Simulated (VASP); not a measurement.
Energy against volume of Cu3Au (L1_2). Method: r2SCAN meta-GGA, VASP's PBE PAW potentials (set 64) (plane waves; VASP 6.6.1). Settings: 520 eV cut-off, 8×8×8 Γ-centred mesh, first-order Methfessel-Paxton smearing of 0.10 eV, potentials Cu Au.

| V (Å³/atom) | E (eV/atom) |
|---|---|
| 12.283 | -20.78381 |
| 12.675 | -20.80580 |
| 13.067 | -20.81347 |
| 13.459 | -20.80904 |

Fit these four points and predict the energy of the run at 13.851 Å³/atom.

A cubic in V^(−2/3), the third-order Birch-Murnaghan form, passes through the four points with V0 = 13.11 Å³/atom and B0 = 162 GPa, and gives -20.7944 eV/atom there. The run gave -20.7944 eV/atom, -0.0 meV/atom from the fit; all five points give B0 = 162 GPa.

The compound is Cu3Au in the L1_2 structure. It was relaxed first.
